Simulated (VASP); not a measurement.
# YIn (Pm-3m) in VASP: further runs, part 4 of 4

VASP 6.6.1. The steps go on from the part before.

## 5. Electric field gradients, r2SCAN

This run uses another cell than the first one, of 22.12 Å³/atom.

The input, POSCAR:

```
YIn
1.0
    3.5368906912      0.0000000000      0.0000000000
    0.0000000000      3.5368906912      0.0000000000
    0.0000000000      0.0000000000      3.5368906912
Y In
1 1
Direct
    0.5000000000      0.5000000000      0.5000000000
    0.0000000000      0.0000000000      0.0000000000
```

The input, INCAR.step1:

```
ALGO = Normal
EDIFF = 1E-4
ENCUT = 520
GGA = PE
ISMEAR = -1
LASPH = T
LCHARG = F
LREAL = F
LWAVE = T
NBANDS = 19
NELM = 60
PREC = Accurate
SIGMA = 0.05
```

The input, INCAR.step2:

```
ALGO = Normal
EDIFF = 1E-8
ENCUT = 520
ISIF = 2
ISMEAR = -1
ISTART = 1
LASPH = T
LCHARG = F
LEFG = T
LMIXTAU = T
LREAL = F
LWAVE = F
METAGGA = R2SCAN
NBANDS = 19
NELM = 60
PREC = Accurate
SIGMA = 0.05
```

The input, KPOINTS:

```
k-points
0
Gamma
  10 10 10
```

Potentials or basis: VASP PAW PBE potentials, release 64 (Y_sv, In_d).

Command:

```
$ cat potpaw_PBE.64/Y_sv/POTCAR potpaw_PBE.64/In_d/POTCAR > POTCAR
$ cp INCAR.step1 INCAR
$ mpirun -np 1 vasp_std > vasp.out
$ cp INCAR.step2 INCAR
$ mpirun -np 1 vasp_std > vasp.out
```

OUTCAR:

```text
EDIFF = 1E-8
   ENCUT = 520
   ISIF = 2
   ISMEAR = -1
   ISTART = 1
   LASPH = T
   LREAL = F
   METAGGA = R2SCAN
   NELM = 60
   PREC = Accurate

 ion  position               nearest neighbor table
   1  0.500  0.500  0.500-   2 3.06   2 3.06   2 3.06   2 3.06   2 3.06   2 3.06   2 3.06   2 3.06

   2  0.000  0.000  0.000-   1 3.06   1 3.06   1 3.06   1 3.06   1 3.06   1 3.06   1 3.06   1 3.06

  LATTYP: Found a simple cubic cell.
 ALAT       =     3.5368906912

  Lattice vectors:

 A1 = (   3.5368906912,   0.0000000000,   0.0000000000)
 A2 = (   0.0000000000,   3.5368906912,   0.0000000000)
 A3 = (   0.0000000000,   0.0000000000,   3.5368906912)

Analysis of symmetry for initial positions (statically):
=====================================================================
 Subroutine PRICEL returns:
 Original cell was already a primitive cell.

 Routine SETGRP: Setting up the symmetry group for a
 simple cubic supercell.

 Subroutine GETGRP returns: Found 48 space group operations
 (whereof 48 operations were pure point group operations)
 out of a pool of 48 trial point group operations.

The static configuration has the point symmetry O_h .

Analysis of symmetry for dynamics (positions and initial velocities):
=====================================================================
 Subroutine PRICEL returns:
 Original cell was already a primitive cell.

 Routine SETGRP: Setting up the symmetry group for a
 simple cubic supercell.

 Subroutine GETGRP returns: Found 48 space group operations
 (whereof 48 operations were pure point group operations)
 out of a pool of 48 trial point group operations.

The dynamic configuration has the point symmetry O_h .

[... 156 lines left out ...]
      2     -15.6305      2.00000
      3     -15.6305      2.00000
      4     -15.6305      2.00000
      5      -7.6067      2.00000
      6      -7.6067      2.00000
[... 505 lines left out ...]
      6      -7.4522      2.00000
[... 11 lines left out ...]
     18      15.4591      0.00000
     19      16.7054      0.00000

 [... further k-points ...]

------------------------ aborting loop because EDIFF is reached ----------------------------------------

  FORCE on cell =-STRESS in cart. coord.  units (eV):
  Direction    XX          YY          ZZ          XY          YZ          ZX
  --------------------------------------------------------------------------------------
  -------------------------------------------------------------------------------------
  Total        4.4547605      4.4547605      4.4547605     -0.0000000     -0.0000000      0.0000000
  in kB      161.3132446    161.3132446    161.3132446     -0.0000000     -0.0000000      0.0000000
  external PRESSURE =     161.3132446 kB  Pullay stress =       0.0000000 kB

 VOLUME and BASIS-vectors are now :
 -----------------------------------------------------------------------------
  energy-cutoff  :      520.00
  volume of cell :       44.25
      direct lattice vectors                 reciprocal lattice vectors
     3.536890691  0.000000000  0.000000000     0.282734211  0.000000000  0.000000000
     0.000000000  3.536890691  0.000000000     0.000000000  0.282734211  0.000000000
     0.000000000  0.000000000  3.536890691     0.000000000  0.000000000  0.282734211

 POSITION                                       TOTAL-FORCE (eV/Angst)
 -----------------------------------------------------------------------------------
      1.76845      1.76845      1.76845         0.000000      0.000000      0.000000
      0.00000      0.00000      0.00000         0.000000      0.000000      0.000000
 -----------------------------------------------------------------------------------
    total drift:                               -0.000000      0.000000      0.000000

  FREE ENERGIE OF THE ION-ELECTRON SYSTEM (eV)
  ---------------------------------------------------
  free  energy   TOTEN  =       -43.7257559916 eV

  energy  without entropy=      -43.7209116921  energy(sigma->0) =      -43.72333384

 Electric field gradients (V/A^2)
---------------------------------------------------------------------
 ion       V_xx      V_yy      V_zz      V_xy      V_xz      V_yz
---------------------------------------------------------------------
   1      -0.000     0.000    -0.000    -0.000     0.000     0.000
   2      -0.000    -0.000     0.000    -0.000    -0.000     0.000
---------------------------------------------------------------------

 Electric field gradients after diagonalization (V/A^2)
 (convention: |V_zz| > |V_xx| > |V_yy|)
----------------------------------------------------------------------
 ion       V_xx      V_yy      V_zz     asymmetry (V_yy - V_xx)/ V_zz
----------------------------------------------------------------------
   1      -0.000    -0.000     0.000       0.337
   2      -0.000    -0.000     0.000       0.304
----------------------------------------------------------------------

           NMR quadrupolar parameters

 Cq : quadrupolar parameter    Cq=e*Q*V_zz/h
 eta: asymmetry parameters     (V_yy - V_xx)/ V_zz
 Q  : nuclear electric quadrupole moment in mb (millibarn)
----------------------------------------------------------------------
 ion       Cq(MHz)       eta       Q (mb)
----------------------------------------------------------------------
   1       0.000       0.337       1.000
   2       0.000       0.304       1.000
----------------------------------------------------------------------
```

OSZICAR.step1:

```text
N       E                     dE             d eps       ncg     rms          rms(c)
DAV:   1     0.170728101851E+03    0.17073E+03   -0.12071E+04  2169   0.154E+03
DAV:   2     0.302690079788E+01   -0.16770E+03   -0.16343E+03  2196   0.372E+02
DAV:   3    -0.946582121466E+01   -0.12493E+02   -0.12368E+02  3442   0.907E+01
DAV:   4    -0.997043901749E+01   -0.50462E+00   -0.49946E+00  2986   0.128E+01
DAV:   5    -0.998677752331E+01   -0.16339E-01   -0.16332E-01  2957   0.211E+00    0.325E+01
DAV:   6    -0.967868775854E+01    0.30809E+00   -0.36693E-01  2565   0.592E+00    0.204E+01
DAV:   7    -0.963436029060E+01    0.44327E-01   -0.52945E-01  3361   0.617E+00    0.263E+00
DAV:   8    -0.962083903373E+01    0.13521E-01   -0.11490E-01  2349   0.274E+00    0.115E+00
DAV:   9    -0.961936198338E+01    0.14771E-02   -0.97501E-03  2458   0.682E-01    0.126E-01
DAV:  10    -0.961944077164E+01   -0.78788E-04   -0.55517E-04  2609   0.156E-01
   1 F= -.96194408E+01 E0= -.96166196E+01  d E =-.564231E-02
```

It took 2.1 min on 1 thread of Intel Xeon Platinum 8488C (Sapphire Rapids), shared host; peak memory 0.21 GiB.

Results:

- Free energy: -43.7258 eV
- Pressure: 16.1 GPa
- Band gap on the k mesh: zero (bands 12 and 13 overlap by 2.27 eV)
- Largest electric field gradient by atom: zero within the noise of the run

Levels at points of the mesh, in eV from the Fermi level:
```
           k point  band 10  band 11  band 12  band 13  band 14  band 15
(0.00, 0.00, 0.00)    -9.35    -0.54    -0.54     3.70     3.70     3.70
(0.50, 0.00, 0.00)    -6.28    -4.87    -0.04     0.73     0.73     4.46
(0.50, 0.50, 0.00)    -5.97    -1.75    -1.75    -0.25     2.72     2.72
(0.50, 0.50, 0.50)    -3.33    -3.33    -3.33    -2.14     4.87     4.87
```

Caveat: the PAW data sets were made with another functional, which shifts forces and pressure a little; spin-orbit coupling is left out, which moves the levels of the heavy elements.

## 6. Electric field gradients, r2SCAN (27.65 Å³/atom)

This run uses another cell than the first one, of 27.65 Å³/atom.

The input, POSCAR:

```
YIn
1.0
    3.8100000000      0.0000000000      0.0000000000
    0.0000000000      3.8100000000      0.0000000000
    0.0000000000      0.0000000000      3.8100000000
Y In
1 1
Direct
    0.5000000000      0.5000000000      0.5000000000
    0.0000000000      0.0000000000      0.0000000000
```

The input, INCAR.step1:

```
PREC = Accurate ; ENCUT = 520
ISMEAR = -1 ; SIGMA = 0.05
LREAL = False ; LASPH = True
NELM = 100 ; NBANDS = 19
GGA = PE ; ALGO = Normal
EDIFF = 1E-4 ; LWAVE = True
LCHARG = False
```

The input, INCAR.step2:

```
PREC = Accurate ; ENCUT = 520
EDIFF = 1E-8 ; ISMEAR = -1
SIGMA = 0.05 ; LREAL = False
LASPH = True ; NELM = 100
ALGO = Normal ; ISIF = 2
LWAVE = False ; LCHARG = False
METAGGA = R2SCAN ; LMIXTAU = True
LEFG = True ; NBANDS = 19
ISTART = 1
```

The input, KPOINTS:

```
regular mesh
0
Gamma
  10 10 10
```

Potentials or basis: VASP PAW PBE potentials, release 64 (Y_sv, In_d).

Command:

```
$ cat potpaw_PBE.64/Y_sv/POTCAR potpaw_PBE.64/In_d/POTCAR > POTCAR
$ cp INCAR.step1 INCAR
$ mpirun -np 1 vasp_std > vasp.out
$ cp INCAR.step2 INCAR
$ mpirun -np 1 vasp_std > vasp.out
```

OUTCAR:

```text
PREC = Accurate
   ENCUT = 520
   EDIFF = 1E-8
   ISMEAR = -1
   LREAL = False
   LASPH = True
   NELM = 100
   ISIF = 2
   METAGGA = R2SCAN
   ISTART = 1

 ion  position               nearest neighbor table
   1  0.500  0.500  0.500-   2 3.30   2 3.30   2 3.30   2 3.30   2 3.30   2 3.30   2 3.30   2 3.30

   2  0.000  0.000  0.000-   1 3.30   1 3.30   1 3.30   1 3.30   1 3.30   1 3.30   1 3.30   1 3.30

  LATTYP: Found a simple cubic cell.
 ALAT       =     3.8100000000

  Lattice vectors:

 A1 = (   3.8100000000,   0.0000000000,   0.0000000000)
 A2 = (   0.0000000000,   3.8100000000,   0.0000000000)
[... 740 lines left out ...]
  free  energy   TOTEN  =       -44.0814648331 eV

  energy  without entropy=      -44.0738909465  energy(sigma->0) =      -44.07767789

 Electric field gradients (V/A^2)
---------------------------------------------------------------------
 ion       V_xx      V_yy      V_zz      V_xy      V_xz      V_yz
---------------------------------------------------------------------
   1       0.000    -0.000    -0.000     0.000    -0.000     0.000
   2      -0.000    -0.000    -0.000     0.000    -0.000    -0.000
---------------------------------------------------------------------

 Electric field gradients after diagonalization (V/A^2)
 (convention: |V_zz| > |V_xx| > |V_yy|)
----------------------------------------------------------------------
 ion       V_xx      V_yy      V_zz     asymmetry (V_yy - V_xx)/ V_zz
----------------------------------------------------------------------
   1       0.000    -0.000    -0.000       0.284
   2      -0.000    -0.000    -0.000      -0.243
----------------------------------------------------------------------

           NMR quadrupolar parameters

 Cq : quadrupolar parameter    Cq=e*Q*V_zz/h
 eta: asymmetry parameters     (V_yy - V_xx)/ V_zz
 Q  : nuclear electric quadrupole moment in mb (millibarn)
----------------------------------------------------------------------
 ion       Cq(MHz)       eta       Q (mb)
----------------------------------------------------------------------
   1      -0.000       0.284       1.000
   2      -0.000      -0.243       1.000
----------------------------------------------------------------------
```

OSZICAR.step1:

```text
N       E                     dE             d eps       ncg     rms          rms(c)
DAV:   1     0.169309387564E+03    0.16931E+03   -0.11948E+04  2136   0.146E+03
DAV:   2     0.251090678390E+01   -0.16680E+03   -0.16265E+03  2189   0.355E+02
DAV:   3    -0.995749580333E+01   -0.12468E+02   -0.12333E+02  3585   0.881E+01
DAV:   4    -0.104768811783E+02   -0.51939E+00   -0.51243E+00  2982   0.122E+01
DAV:   5    -0.104955865678E+02   -0.18705E-01   -0.18674E-01  3038   0.217E+00    0.233E+01
DAV:   6    -0.100618551900E+02    0.43373E+00   -0.56867E-01  2430   0.510E+00    0.152E+01
DAV:   7    -0.100139142594E+02    0.47941E-01   -0.60453E-01  2947   0.608E+00    0.312E+00
DAV:   8    -0.999935210024E+01    0.14562E-01   -0.99354E-02  2346   0.215E+00    0.572E-01
DAV:   9    -0.999931401811E+01    0.38082E-04   -0.55790E-03  2676   0.584E-01    0.163E-01
DAV:  10    -0.999929778370E+01    0.16234E-04   -0.28313E-04  2498   0.138E-01
   1 F= -.99992978E+01 E0= -.99951307E+01  d E =-.833408E-02
```

Wall time 2.2 min (1 thread of Intel Xeon Platinum 8488C (Sapphire Rapids), shared host); peak memory 0.22 GiB.

What came out:

| Item | Value |
| --- | --- |
| Free energy | -44.0815 eV |
| Pressure | -2.5 GPa |
| Band gap on the k mesh | zero (bands 12 and 13 overlap by 2.89 eV) |
| Largest electric field gradient by atom | zero within the noise of the run |

Caveat: the PAW data sets were made with another functional, which shifts forces and pressure a little; spin-orbit coupling is left out, which moves the levels of the heavy elements.

## 7. Overview

```tsv
cell	gap on the mesh (eV)	pressure (GPa)
a = 3.024 Å, 2 atoms	none	154.8
a = 3.122 Å, 2 atoms	none	108.8
a = 3.537 Å, 2 atoms	none	16.1
a = 3.810 Å, 2 atoms	none	-2.5
```

Alike in all rows: task electric field gradients; level r2SCAN; potentials or basis VASP PAW PBE potentials, release 64 (Y_sv, In_d); no spin polarisation; k mesh 10 × 10 × 10; cutoff (eV) 520; smearing fermi-dirac 0.05 eV.

Caveats: the PAW data sets were made with another functional, which shifts forces and pressure a little; spin-orbit coupling is left out, which moves the levels of the heavy elements.

Total energies depend on the potentials used, so only differences within one code and one set of settings carry meaning.
